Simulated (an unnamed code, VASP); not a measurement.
**AlAs: VASP beside the unnamed code**

Wanted: the spread between two codes on one cell, functional and k mesh. The cell is taken from a series of runs on this material, whose earlier steps may have relaxed, scaled, displaced or heated it; both programs get it as it stands.

Main program and level: unnamed code; plane waves, with VASP 6.6.1 beside it; PBEsol.

### 1. Set-up

The cell holds 2 atoms: 1 Al and 1 As. Cell: a = 3.946 Å, b = 3.946 Å, c = 24.700 Å, α = 90.0°, β = 90.0°, γ = 120.0°. Vacuum lies along c.

As a file:

```xyz
2
Lattice="3.9459 0.0000 0.0000 -1.9729 3.4172 0.0000 0.0000 0.0000 24.7000" Properties=species:S:1:pos:R:3
Al    0.0000    2.2782   10.2645
As    1.9729    1.1391    9.7355
```

### 2. VASP: zone-centre phonons, PBEsol, pair 1

Second derivatives magnify differences that forces hide, and they need a tight electronic threshold.

Lines of VASP's logs that name or quote its potential files are left out.

Contents of INCAR:

```
SYSTEM = AlAs
PREC = Accurate
ENCUT = 500
EDIFF = 1E-08
NELM = 120
ISMEAR = 0
SIGMA = 0.01
LREAL = .FALSE.
ALGO = Normal
GGA = PS
NBANDS = 10
LORBIT = 11
LWAVE = .FALSE.
LCHARG = .FALSE.
ISIF = 2
IBRION = 8
LASPH = .TRUE.
GGA_COMPAT = .FALSE.
EFERMI = MIDGAP
NELMDL = -8
KPAR = 2
```

Contents of POSCAR:

```
AlAs
1.0
    3.9458901522      0.0000000000      0.0000000000
   -1.9729450761      3.4172411123      0.0000000000
    0.0000000000      0.0000000000     24.7000000000
Al As
1 1
Direct
    0.3333333333      0.6666666667      0.4155671856
    0.6666666666      0.3333333334      0.3941494136
```

Contents of KPOINTS:

```
Automatic mesh
0
Gamma
9 9 1
0 0 0
```

The projector-augmented-wave data sets are Al and As (PBE family, release 64).

Run with:

```bash
mpirun -np 2 vasp_std
```

Numbers of over 12 decimals in the logs are rounded to 6 here.

Log:

```text
[banner, memory and clock lines left out]
running    2 mpi-ranks, on    1 nodes
 distrk:  each k-point on    1 cores,    2 groups
 distr:  one band on    1 cores,    1 groups

 POSCAR found type information on POSCAR AlAs
 POSCAR found :  2 types and       2 ions
|                                                                             |
|               ----> ADVICE to this user running VASP <----                  |
|                                                                             |
|     You enforced a specific xc type in the INCAR file but a different       |
|     [... a line on the potential file left out ...]
|     I HOPE YOU KNOW WHAT YOU ARE DOING!                                     |
|                                                                             |

 LDA part: xc-table for (Slater+PW92), standard interpolation
 POSCAR, INCAR and KPOINTS ok, starting setup
 FFT: planning ... GRIDC
 FFT: planning ... GRID_SOFT
 FFT: planning ... GRID
 WAVECAR not read
 entering main loop
       N       E                     dE             d eps       ncg     rms          rms(c)
DAV:   1     0.426837756554E+02    0.42684E+02   -0.20972E+03   240   0.472E+02
DAV:   2    -0.433397488292E+01   -0.47018E+02   -0.43278E+02   340   0.773E+01
DAV:   3    -0.937829796350E+01   -0.50443E+01   -0.50358E+01   340   0.321E+01
DAV:   4    -0.946962820164E+01   -0.91330E-01   -0.91317E-01   392   0.564E+00
DAV:   5    -0.947055963964E+01   -0.93144E-03   -0.93143E-03   380   0.424E-01
DAV:   6    -0.947056184496E+01   -0.22053E-05   -0.22053E-05   376   0.290E-02
DAV:   7    -0.947056191921E+01   -0.74259E-07   -0.74215E-07   354   0.404E-03
DAV:   8    -0.947056192002E+01   -0.80684E-09   -0.81122E-09   394   0.466E-04    0.369E+00
DAV:   9    -0.899458561343E+01    0.47598E+00   -0.10869E+00   304   0.339E+00    0.200E+00
DAV:  10    -0.889363815918E+01    0.10095E+00   -0.37215E-01   364   0.220E+00    0.733E-01
DAV:  11    -0.888073449498E+01    0.12904E-01   -0.36944E-02   338   0.864E-01    0.177E-01
DAV:  12    -0.887927126029E+01    0.14632E-02   -0.60483E-03   360   0.332E-01    0.904E-02
DAV:  13    -0.887925990392E+01    0.11356E-04   -0.64732E-04   344   0.116E-01    0.500E-02
DAV:  14    -0.887882108598E+01    0.43882E-03   -0.13237E-03   356   0.135E-01    0.316E-02
[...]
DAV:  21    -0.888087087634E+01   -0.35344E-04   -0.27213E-06   290   0.513E-03    0.863E-04
DAV:  22    -0.888087813191E+01   -0.72556E-05   -0.29975E-07   358   0.178E-03    0.227E-04
DAV:  23    -0.888088087683E+01   -0.27449E-05   -0.70871E-08   328   0.878E-04    0.246E-04
DAV:  24    -0.888088196724E+01   -0.10904E-05   -0.30484E-08   310   0.550E-04    0.528E-05
DAV:  25    -0.888088216418E+01   -0.19694E-06   -0.29494E-09   346   0.174E-04    0.235E-05
DAV:  26    -0.888088226727E+01   -0.10310E-06   -0.97647E-10   314   0.967E-05    0.303E-05
DAV:  27    -0.888088231898E+01   -0.51712E-07   -0.67163E-10   314   0.731E-05    0.104E-05
DAV:  28    -0.888088232440E+01   -0.54191E-08    0.21618E-10   364   0.207E-05
   1 F= -.88808823E+01 E0= -.88808823E+01  d E =0.000000E+00
 Linear response reoptimize wavefunctions to high precision
DAV:   1    -0.888088233076E+01   -0.63582E-08    0.20314E-10   266   0.205E-05
DAV:   2    -0.888088233071E+01    0.51273E-10    0.26999E-10   390   0.194E-06
 Linear response DOF=           4
 Linear response progress:
  Degree of freedom:   1/  4
       N       E                     dE             d eps       ncg     rms          rms(c)
RMM:   1    -0.741009243705E-02   -0.74101E-02    0.77325E-03  2060   0.578E-01
RMM:   2    -0.665913504147E-02    0.75096E-03   -0.60751E-04  1411   0.147E-01    0.579E-02
RMM:   3    -0.660228995063E-02    0.56845E-04   -0.55549E-05  1305   0.425E-02    0.342E-02
RMM:   4    -0.659373480757E-02    0.85551E-05   -0.32452E-05  1474   0.314E-02    0.440E-03
RMM:   5    -0.658558869120E-02    0.81461E-05   -0.14215E-06  1510   0.669E-03    0.157E-03
RMM:   6    -0.658076232442E-02    0.48264E-05   -0.19576E-07  1510   0.240E-03    0.614E-04
RMM:   7    -0.657868653444E-02    0.20758E-05   -0.22132E-08  1592   0.901E-04    0.173E-04
RMM:   8    -0.657840504173E-02    0.28149E-06   -0.14768E-09  1646   0.293E-04    0.545E-05
RMM:   9    -0.657831569450E-02    0.89347E-07   -0.49948E-09  1594   0.123E-04    0.107E-05
RMM:  10    -0.657829166466E-02    0.24030E-07   -0.33327E-09  1740   0.383E-05    0.521E-06
RMM:  11    -0.657827556068E-02    0.16104E-07   -0.86013E-09  1659   0.142E-05    0.117E-06
RMM:  12    -0.657827726851E-02   -0.17078E-08   -0.43021E-09  1758   0.564E-06    0.114E-06
 first order change of Fermi-energy  -0.11253E-03
 force on displaced ion       1 direction 1 : -13.560  -0.000   0.000
 Linear response progress:
  Degree of freedom:   2/  4
       N       E                     dE             d eps       ncg     rms          rms(c)
RMM:   1    -0.116056675965E-01   -0.11606E-01    0.53535E-03   545   0.449E-01
RMM:   2    -0.115656033949E-01    0.40064E-04   -0.34952E-04   438   0.106E-01    0.535E-02
RMM:   3    -0.114130862205E-01    0.15252E-03   -0.89936E-05   447   0.450E-02    0.290E-02
RMM:   4    -0.112955792035E-01    0.11751E-03   -0.15251E-05   465   0.214E-02    0.114E-02
RMM:   5    -0.112238956541E-01    0.71684E-04   -0.45059E-06   487   0.116E-02    0.235E-03
RMM:   6    -0.112201656563E-01    0.37300E-05   -0.36673E-07   467   0.297E-03    0.153E-03
RMM:   7    -0.112175759775E-01    0.25897E-05   -0.53665E-07   470   0.322E-03    0.624E-04
RMM:   8    -0.112188245066E-01   -0.12485E-05   -0.39341E-08   471   0.759E-04    0.456E-04
RMM:   9    -0.112240737656E-01   -0.52493E-05   -0.43153E-07   500   0.178E-03    0.215E-04
RMM:  10    -0.112244083493E-01   -0.33458E-06   -0.35480E-08   505   0.548E-04    0.142E-04
RMM:  11    -0.112247497079E-01   -0.34136E-06   -0.10552E-07   508   0.810E-04    0.687E-05
RMM:  12    -0.112246985209E-01    0.51187E-07   -0.16843E-08   519   0.316E-04    0.423E-05
RMM:  13    -0.112247620541E-01   -0.63533E-07   -0.79513E-09   518   0.204E-04    0.233E-05
RMM:  14    -0.112247358538E-01    0.26200E-07   -0.27897E-09   511   0.120E-04    0.109E-05
RMM:  15    -0.112247030452E-01    0.32809E-07   -0.15086E-09   514   0.660E-05    0.560E-06
RMM:  16    -0.112247198448E-01   -0.16800E-07   -0.13130E-09   511   0.340E-05    0.352E-06
RMM:  17    -0.112247310532E-01   -0.11208E-07   -0.19338E-09   500   0.265E-05    0.141E-06
RMM:  18    -0.112247282624E-01    0.27908E-08   -0.23046E-09   467   0.746E-06    0.832E-07
 first order change of Fermi-energy  -0.41983E+00
 force on displaced ion       1 direction 3 :  -0.000   0.000  -1.883
 Linear response progress:
  Degree of freedom:   3/  4
       N       E                     dE             d eps       ncg     rms          rms(c)
RMM:   1    -0.449219984132E-01   -0.44922E-01    0.96845E-02  1887   0.116E+00
RMM:   2    -0.453848208184E-01   -0.46282E-03   -0.14900E-03  1472   0.238E-01    0.968E-02
RMM:   3    -0.455421752445E-01   -0.15735E-03   -0.21017E-04  1317   0.695E-02    0.537E-02
RMM:   4    -0.459451488326E-01   -0.40297E-03   -0.15462E-04  1478   0.538E-02    0.754E-03
RMM:   5    -0.459336286031E-01    0.11520E-04   -0.60566E-06  1516   0.130E-02    0.297E-03
RMM:   6    -0.459264711419E-01    0.71575E-05   -0.13753E-07  1674   0.256E-03    0.174E-03
RMM:   7    -0.459267856354E-01   -0.31449E-06   -0.37249E-08  1491   0.106E-03    0.362E-04
RMM:   8    -0.459290242702E-01   -0.22386E-05   -0.14758E-08  1590   0.479E-04    0.662E-05
RMM:   9    -0.459289751960E-01    0.49074E-07    0.68174E-09  1633   0.196E-04    0.372E-05
RMM:  10    -0.459291311427E-01   -0.15595E-06    0.19829E-08  1748   0.549E-05    0.101E-05
RMM:  11    -0.459291596086E-01   -0.28466E-07    0.13552E-08  1676   0.235E-05    0.486E-06
RMM:  12    -0.459291346942E-01    0.24914E-07    0.71376E-09  1734   0.135E-05    0.173E-06
RMM:  13    -0.459291323482E-01    0.23460E-08   -0.29218E-09  1682   0.102E-05    0.302E-07
 first order change of Fermi-energy   0.12196E-03
 force on displaced ion       2 direction 1 : -13.558   0.000   0.000
 Linear response progress:
  Degree of freedom:   4/  4
       N       E                     dE             d eps       ncg     rms          rms(c)
RMM:   1    -0.646769871493E-01   -0.64677E-01    0.81173E-02   474   0.108E+00
RMM:   2    -0.647757138258E-01   -0.98727E-04   -0.83350E-04   401   0.177E-01    0.535E-02
RMM:   3    -0.647664511673E-01    0.92627E-05   -0.18559E-04   468   0.558E-02    0.275E-02
RMM:   4    -0.648094081537E-01   -0.42957E-04   -0.54233E-05   470   0.295E-02    0.102E-02
RMM:   5    -0.648000987640E-01    0.93094E-05   -0.45795E-06   457   0.107E-02    0.370E-03
RMM:   6    -0.647945492632E-01    0.55495E-05   -0.41796E-07   481   0.322E-03    0.702E-04
RMM:   7    -0.647940865448E-01    0.46272E-06   -0.26440E-08   478   0.813E-04    0.444E-04
RMM:   8    -0.647948152037E-01   -0.72866E-06   -0.10628E-07   491   0.121E-03    0.226E-04
RMM:   9    -0.647942568262E-01    0.55838E-06   -0.42227E-08   490   0.598E-04    0.139E-04
RMM:  10    -0.647938161285E-01    0.44070E-06   -0.34373E-08   480   0.500E-04    0.887E-05
RMM:  11    -0.647943077991E-01   -0.49167E-06   -0.22610E-08   489   0.371E-04    0.398E-05
RMM:  12    -0.647943997846E-01   -0.91986E-07   -0.55818E-09   504   0.203E-04    0.274E-05
RMM:  13    -0.647944285719E-01   -0.28787E-07   -0.53868E-09   516   0.177E-04    0.123E-05
RMM:  14    -0.647944909630E-01   -0.62391E-07   -0.72614E-11   508   0.586E-05    0.739E-06
RMM:  15    -0.647945132744E-01   -0.22311E-07    0.92375E-11   507   0.315E-05    0.397E-06
RMM:  16    -0.647945053122E-01    0.79622E-08   -0.15648E-10   506   0.278E-05    0.210E-06
 first order change of Fermi-energy   0.41973E+00
 force on displaced ion       2 direction 3 :   0.000   0.000  -1.881
 Linear response finished
```

Hardware: 2 MPI ranks of Intel Xeon 6975P-C (Granite Rapids), shared host.

From OUTCAR (step 2):

```text
ion  position               nearest neighbor table
   1  0.333  0.667  0.416-   2 2.34   2 2.34   2 2.34
   2  0.667  0.333  0.394-   1 2.34   1 2.34   1 2.34

  LATTYP: Found a hexagonal cell.
 ALAT       =     3.9458901522
 C/A-ratio  =     6.2596775499

 Subroutine GETGRP returns: Found  6 space group operations
 (whereof  6 operations were pure point group operations)

The static configuration has the point symmetry C_3v.

 Found     12 irreducible k-points:

   k-points           NKPTS =     12   k-points in BZ     NKDIM =     12   number of bands    NBANDS=     10

   dimension x,y,z NGX =    30 NGY =   30 NGZ =  180
   dimension x,y,z NGXF=    60 NGYF=   60 NGZF=  360

   ENCUT  =  500.0 eV  36.75 Ry    6.06 a.u.   7.19  7.19 45.03*2*pi/ulx,y,z

   NELECT =       8.0000    total number of electrons

 k-points in reciprocal lattice and weights: Automatic mesh
   0.00000000  0.00000000  0.00000000       0.012
   0.11111111 -0.00000000  0.00000000       0.074
   0.22222222  0.00000000  0.00000000       0.074
   0.33333333  0.00000000  0.00000000       0.074
   0.44444444  0.00000000  0.00000000       0.074
   0.11111111  0.11111111  0.00000000       0.074
   0.22222222  0.11111111  0.00000000       0.148
   0.33333333  0.11111111  0.00000000       0.148
   0.44444444  0.11111111  0.00000000       0.074
   0.22222222  0.22222222  0.00000000       0.074
   0.33333333  0.22222222  0.00000000       0.148
   0.33333333  0.33333333  0.00000000       0.025

 average (electrostatic) potential at core
       1 -83.7052       2 -56.9199

  Total        1.3636874      1.3636874      0.0081397      0.0000000     -0.0000000      0.0000000
  in kB        6.5600607      6.5600607      0.0391565      0.0000000     -0.0000000      0.0000000
  external PRESSURE =       4.3864259 kB  Pullay stress =       0.0000000 kB

  energy-cutoff  :      500.00
  volume of cell :      333.06
      direct lattice vectors                 reciprocal lattice vectors
     3.945890152  0.000000000  0.000000000     0.253428241  0.146316863  0.000000000
    -1.972945076  3.417241112  0.000000000     0.000000000  0.292633726  0.000000000
     0.000000000  0.000000000 24.700000000     0.000000000  0.000000000  0.040485830

 POSITION                                       TOTAL-FORCE (eV/Angst)
 -----------------------------------------------------------------------------------
     -0.00000      2.27816     10.26451        -0.000000      0.000000      0.022886
      1.97295      1.13908      9.73549         0.000000     -0.000000     -0.022886
 -----------------------------------------------------------------------------------
    total drift:                                0.000000     -0.000000     -0.000091

 Eigenvectors and eigenvalues of the dynamical matrix
 ----------------------------------------------------

   1 f  =   12.924990 THz    81.210109 2PiTHz  431.131269 cm-1    53.453441 meV
             X         Y         Z           dx          dy          dz
     -0.000000  2.278161 10.264509    -0.857465    0.000000   -0.000000
      1.972945  1.139080  9.735491     0.514543   -0.000000    0.000000

   2 f  =   12.924990 THz    81.210109 2PiTHz  431.131269 cm-1    53.453441 meV
             X         Y         Z           dx          dy          dz
     -0.000000  2.278161 10.264509    -0.000000   -0.857465   -0.000000
      1.972945  1.139080  9.735491     0.000000    0.514543    0.000000

   3 f  =    4.816105 THz    30.260480 2PiTHz  160.647972 cm-1    19.917801 meV
             X         Y         Z           dx          dy          dz
     -0.000000  2.278161 10.264509     0.000000    0.000000   -0.857558
      1.972945  1.139080  9.735491    -0.000000    0.000000    0.514388

   4 f/i=    0.000250 THz     0.001569 2PiTHz    0.008330 cm-1     0.001033 meV
             X         Y         Z           dx          dy          dz
     -0.000000  2.278161 10.264509     0.000000   -0.514543    0.000000
      1.972945  1.139080  9.735491    -0.000000   -0.857465    0.000000

   5 f/i=    0.000250 THz     0.001569 2PiTHz    0.008330 cm-1     0.001033 meV
             X         Y         Z           dx          dy          dz
     -0.000000  2.278161 10.264509     0.514543    0.000000   -0.000000
      1.972945  1.139080  9.735491     0.857465   -0.000000    0.000000

   6 f/i=    0.000964 THz     0.006059 2PiTHz    0.032169 cm-1     0.003988 meV
             X         Y         Z           dx          dy          dz
     -0.000000  2.278161 10.264509    -0.000000    0.000000    0.514388
      1.972945  1.139080  9.735491     0.000000    0.000000    0.857558

 ELASTIC MODULI CONTR FROM IONIC RELAXATION (kBar)
 Direction    XX          YY          ZZ          XY          YZ          ZX
 --------------------------------------------------------------------------------
 XX        -105.7314    -10.8916    -11.9328      0.0000    -27.2338     -0.0000
 YY         -10.8916   -105.7314    -11.9328      0.0000     27.2338      0.0000
 ZZ         -11.9328    -11.9328     -2.4419      0.0000     -0.0000      0.0000
 XY           0.0000      0.0000      0.0000    -47.4199      0.0000    -30.1605
 YZ         -27.2338     27.2338     -0.0000      0.0000    -15.6407     -0.0000
 ZX          -0.0000      0.0000      0.0000    -30.1605     -0.0000    -19.1830
 --------------------------------------------------------------------------------
```

[end of part 1 of 3]

[Lines on the potential files, build, host, timing and source positions are cut from VASP's logs without a mark.]

[Logs are printed without paths, hosts, clocks, repeated set-up lines and the standing remarks that a program may print on its own settings, such as how far it seeks lower states.]

[Hosts, paths, dates, database ids (printed as entryN), source tags and the programs' standing remarks are cut or masked in the printed files.]

[VASP runs that did not converge can be left out without a line of their own.]
